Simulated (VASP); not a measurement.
Calculation: PBEsol GGA, VASP's PBE PAW potentials (set 64) (plane waves; VASP).

The input files of a VASP run:

### POSCAR
```
PtTe2
1.0
  2.0183315407  -3.4958523960   0.0000000000
  2.0183315407   3.4958523960   0.0000000000
  0.0000000000   0.0000000000   5.1716246989
Te Pt
2 1
Cartesian
  2.0183315407   1.1652864626   1.3521832946
  2.0183315407  -1.1652864626   3.8194414043
  2.0183315407  -3.4958523960   0.0000000000
```

**INCAR**
```
SYSTEM = PtTe2
PREC = Accurate
ENCUT = 520
EDIFF = 1E-6
NELM = 100
ALGO = Normal
LREAL = .FALSE.
LASPH = .TRUE.
ISMEAR = 1
SIGMA = 0.1
GGA = PS
LMAXMIX = 6
LWAVE = .FALSE.
LCHARG = .FALSE.
IBRION = 2
ISIF = 3
NSW = 60
EDIFFG = -0.02
```

File KPOINTS:
```
K-points
0
gamma
  8 8 6
```

POTCAR, in this order: Te Pt (PBE.64 set). Program: vasp_std.

**Question.** What will the output report for the number of irreducible k-points (NKPTS), largest plane-wave count, number of space-group operations, FFT grid (NGX, NGY, NGZ)?

**Answer.** 
- number of irreducible k-points (NKPTS): 50
- largest plane-wave count: 2000
- number of space-group operations: 12
- FFT grid (NGX, NGY, NGZ): 30 × 30 × 40

The compound is PtTe2 in the 1T layered structure. This run relaxes it. Symmetry was kept, so distortions that lower it aren't found. The start is the result of an earlier pass.
